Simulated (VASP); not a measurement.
Input:

```xyz
6
Lattice="1.6593 -2.8739 0.0000 1.6593 2.8739 0.0000 0.0000 0.0000 13.4877" Properties=species:S:1:pos:R:3 pbc="T T T"
Mo     1.6593     0.9580     3.3719
Mo     1.6593    -0.9580    10.1158
Se     1.6593     0.9580    11.7713
Se     1.6593    -0.9580     5.0274
Se     1.6593    -0.9580     1.7164
Se     1.6593     0.9580     8.4603
```

Level of theory: r2SCAN meta-GGA with spin-orbit coupling, VASP's PBE PAW potentials (set 64) (plane waves; VASP 6.6.1). Run with 400 eV cut-off, 7×7×2 Γ-centred mesh, Gaussian smearing of 0.050 eV, potentials Mo_sv Se.

The path is coarsely sampled, so an indirect gap can come out somewhat too large.

Problem. Give the energies of bands 47 to 60 at the high-symmetry points, in eV from the valence-band maximum.

Solution. 
```
band      Γ      M      K      A      L      H
----  -----  -----  -----  -----  -----  -----
47    -1.14  -1.13  -2.47  -1.54  -1.17  -2.56
48    -1.14  -1.13  -2.47  -1.54  -1.17  -2.56
49    -0.87  -1.03  -0.45  -0.22  -1.03  -0.44
50    -0.87  -1.03  -0.45  -0.22  -1.03  -0.44
51     0.00  -1.01  -0.23  -0.22  -1.03  -0.26
52     0.00  -1.01  -0.23  -0.22  -1.03  -0.26
53     2.50   1.63   1.18   2.51   1.64   1.18
54     2.50   1.63   1.18   2.51   1.64   1.18
55     2.53   1.66   1.20   2.51   1.64   1.20
56     2.53   1.66   1.20   2.51   1.64   1.20
57     2.75   1.99   2.11   2.77   2.11   2.44
58     2.75   1.99   2.11   2.77   2.11   2.44
59     2.75   2.21   2.80   2.78   2.11   2.45
60     2.78   2.21   2.82   2.81   2.11   2.45
```

The gap is indirect, 1.15 eV, from the valence maximum at Γ to the conduction minimum at K-Γ at 0.50.

The compound is MoSe2 in the 2H layered structure. It was relaxed first, which changed the volume by +6 %.
